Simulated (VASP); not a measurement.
These are PBE GGA, VASP's PBE PAW potentials (set 64) (plane waves; VASP) values and carry that method's errors.

A VASP calculation is set up with these files.

POSCAR:
```
MgSe
1
    0.0000000000     2.7484870000     2.7484870000
    2.7484870000     0.0000000000     2.7484870000
    2.7484870000     2.7484870000     0.0000000000
Mg Se
1 1
Direct
  0.0000000000   0.0000000000   0.0000000000
  0.5000000000   0.5000000000   0.5000000000
```

KPOINTS:
```
Automatic mesh
0
Gamma
7 7 7
0 0 0
```

### INCAR
```
# general
SYSTEM  = MgSe
PREC    = Accurate
ENCUT   = 300
LREAL   = .FALSE.
LASPH   = .TRUE.

# electronic loop
EDIFF   = 1E-6
NELM    = 100
ALGO    = Normal
LMAXMIX = 4

# smearing
ISMEAR  = -1
SIGMA   = 0.05

# functional
GGA     = PE

# ions
ISIF    = 2

# output
LWAVE   = .FALSE.
LCHARG  = .FALSE.
```

POTCAR, in this order: Mg Se (PBE.64 set). Program: vasp_std.

Output

OSZICAR:
```
       N       E                     dE             d eps       ncg     rms          rms(c)
DAV:   1     0.163220765081E+02    0.16322E+02   -0.26843E+03   336   0.501E+02
DAV:   2    -0.716058100806E+01   -0.23483E+02   -0.21854E+02   432   0.860E+01
DAV:   3    -0.779653470359E+01   -0.63595E+00   -0.63595E+00   400   0.191E+01
DAV:   4    -0.779786742033E+01   -0.13327E-02   -0.13327E-02   496   0.103E+00
DAV:   5    -0.779786970023E+01   -0.22799E-05   -0.22798E-05   416   0.328E-02    0.296E+00
DAV:   6    -0.753263826033E+01    0.26523E+00   -0.56531E-01   352   0.349E+00    0.189E+00
DAV:   7    -0.748902362851E+01    0.43615E-01   -0.23327E-01   408   0.239E+00    0.939E-01
DAV:   8    -0.748849324816E+01    0.53038E-03   -0.92543E-03   352   0.679E-01    0.204E-01
DAV:   9    -0.748846407476E+01    0.29173E-04   -0.11903E-04   440   0.790E-02    0.126E-01
DAV:  10    -0.748848561624E+01   -0.21541E-04   -0.17230E-04   416   0.726E-02    0.282E-02
DAV:  11    -0.748848000010E+01    0.56161E-05   -0.22464E-05   376   0.231E-02    0.109E-02
DAV:  12    -0.748847995378E+01    0.46326E-07   -0.25370E-06   320   0.905E-03
   1 F= -.74884800E+01 E0= -.74884800E+01  d E =-.217994E-09
```

### OUTCAR
```
------------------------ aborting loop because EDIFF is reached ----------------------------------------
  FORCE on cell =-STRESS in cart. coord.  units (eV):
  Direction    XX          YY          ZZ          XY          YZ          ZX
  --------------------------------------------------------------------------------------
  Total        0.0675259      0.0675259      0.0675259      0.0000000      0.0000000      0.0000000
  in kB        2.6053720      2.6053720      2.6053720      0.0000000      0.0000000      0.0000000
  external PRESSURE =       2.6053720 kB  Pullay stress =       0.0000000 kB
  volume of cell :       41.53
      direct lattice vectors                 reciprocal lattice vectors
     0.000000000  2.748487000  2.748487000    -0.181918270  0.181918270  0.181918270
     2.748487000  0.000000000  2.748487000     0.181918270 -0.181918270  0.181918270
     2.748487000  2.748487000  0.000000000     0.181918270  0.181918270 -0.181918270
 POSITION                                       TOTAL-FORCE (eV/Angst)
 -----------------------------------------------------------------------------------
      0.00000      0.00000      0.00000         0.000000     -0.000000      0.000000
      2.74849      2.74849      2.74849        -0.000000      0.000000     -0.000000
 -----------------------------------------------------------------------------------
    total drift:                               -0.000000     -0.000000      0.000000
  FREE ENERGIE OF THE ION-ELECTRON SYSTEM (eV)
  ---------------------------------------------------
  free  energy   TOTEN  =        -7.4884799538 eV

  energy  without entropy=       -7.4884799536  energy(sigma->0) =       -7.48847995
```
(Selected blocks of OUTCAR.)

The structure comes from a computed database's MgSe entry; how it stands against other phases isn't given here. The cell was not relaxed at this level.
